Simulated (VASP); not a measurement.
All values below come from PBEsol GGA, VASP's PBE PAW potentials (set 64) (plane waves; VASP 6.6.1).

Input for VASP

### INCAR
```
ISIF  =  2   # forces and stress, cell fixed
LREAL  =  .FALSE.
SYSTEM  =  BN
EDIFF  =  1E-7
NELM  =  100   # most electronic steps
ENCUT  =  520
PREC  =  Accurate
LCALCPOL  =  .TRUE.
ISMEAR  =  0
LCHARG  =  .FALSE.
ALGO  =  Normal
DIPOL  =  0.123 0.137 0.151
SIGMA  =  0.01
LWAVE  =  .FALSE.
LASPH  =  .TRUE.
GGA  =  PS   # PBEsol
```

**POSCAR**
```
BN
1.0
  2.5425746344   0.0000000000   0.0000000000
 -1.2712873172   2.2019343036   0.0000000000
  0.0000000000   0.0000000000   4.2054549576
B N
2 2
Direct
  0.6666670000   0.3333330000   1.0436866255
  0.3333330000   0.6666670000   0.5436866255
  0.6666670000   0.3333330000   0.5813133745
  0.3333330000   0.6666670000   0.0813133745
```

### KPOINTS
```
Automatic mesh
0
G
 11 11 6
0 0 0
```

POTCAR, in this order: B N (PBE.64 set). Program: vasp_std.

The run wrote:

**OSZICAR**
```
       N       E                     dE             d eps       ncg     rms          rms(c)
DAV:   1     0.495019758906E+02    0.49502E+02   -0.87776E+03  1536   0.130E+03
DAV:   2    -0.347052495690E+02   -0.84207E+02   -0.78805E+02  2124   0.276E+02
DAV:   3    -0.375451761022E+02   -0.28399E+01   -0.28253E+01  2004   0.514E+01
DAV:   4    -0.375631674474E+02   -0.17991E-01   -0.17984E-01  1764   0.419E+00
DAV:   5    -0.375633859712E+02   -0.21852E-03   -0.21849E-03  1944   0.403E-01    0.104E+01
DAV:   6    -0.353404630407E+02    0.22229E+01   -0.56754E+00  1836   0.199E+01    0.486E+00
DAV:   7    -0.351584295272E+02    0.18203E+00   -0.30962E-01  1812   0.527E+00    0.288E+00
DAV:   8    -0.351139178528E+02    0.44512E-01   -0.78917E-02  1748   0.256E+00    0.248E-01
DAV:   9    -0.351127977249E+02    0.11201E-02   -0.33167E-03  1792   0.588E-01    0.122E-01
DAV:  10    -0.351128687372E+02   -0.71012E-04   -0.24469E-04  1860   0.159E-01    0.218E-02
DAV:  11    -0.351128695378E+02   -0.80064E-06   -0.29456E-05  1864   0.497E-02    0.111E-02
DAV:  12    -0.351128706313E+02   -0.10934E-05   -0.32162E-06  1792   0.182E-02    0.164E-03
DAV:  13    -0.351128706848E+02   -0.53582E-07   -0.10738E-07  1236   0.358E-03
   1 F= -.35112871E+02 E0= -.35112871E+02  d E =-.997317E-54
```

**OUTCAR**
```
------------------------ aborting loop because EDIFF is reached ----------------------------------------
  FORCE on cell =-STRESS in cart. coord.  units (eV):
  Direction    XX          YY          ZZ          XY          YZ          ZX
  --------------------------------------------------------------------------------------
  Total        1.0439461      1.0439462      7.7191286      0.0000000      0.0000000      0.0000000
  in kB       71.0391275     71.0391326    525.2762998      0.0000000      0.0000000      0.0000000
  external PRESSURE =     222.4515200 kB  Pullay stress =       0.0000000 kB
  volume of cell :       23.54
      direct lattice vectors                 reciprocal lattice vectors
     2.542574634  0.000000000  0.000000000     0.393302122  0.227073078  0.000000000
    -1.271287317  2.201934304  0.000000000     0.000000000  0.454146156  0.000000000
     0.000000000  0.000000000  4.205454958     0.000000000  0.000000000  0.237786401
 POSITION                                       TOTAL-FORCE (eV/Angst)
 -----------------------------------------------------------------------------------
      1.27129      0.73398      0.18372         0.000000     -0.000000     -2.033444
     -0.00000      1.46796      2.28645         0.000000      0.000000     -2.033444
      1.27129      0.73398      2.44469        -0.000000      0.000000      2.033444
     -0.00000      1.46796      0.34196         0.000000     -0.000000      2.033444
 -----------------------------------------------------------------------------------
    total drift:                                0.000060     -0.000035      0.000531
  FREE ENERGIE OF THE ION-ELECTRON SYSTEM (eV)
  ---------------------------------------------------
  free  energy   TOTEN  =       -35.1128706848 eV

  energy  without entropy=      -35.1128706848  energy(sigma->0) =      -35.11287068

            Ionic dipole moment: p[ion]=(    -2.21713    -4.82664    11.18337 ) |e| Angst

 Total electronic dipole moment: p[elc]=(     0.00000    -0.00000     2.64496 ) |e| Angst
```
(Selected blocks of OUTCAR.)

The structure comes from a computed database's BN entry (P6_3mc); how it stands against other phases isn't given here. It was relaxed first.
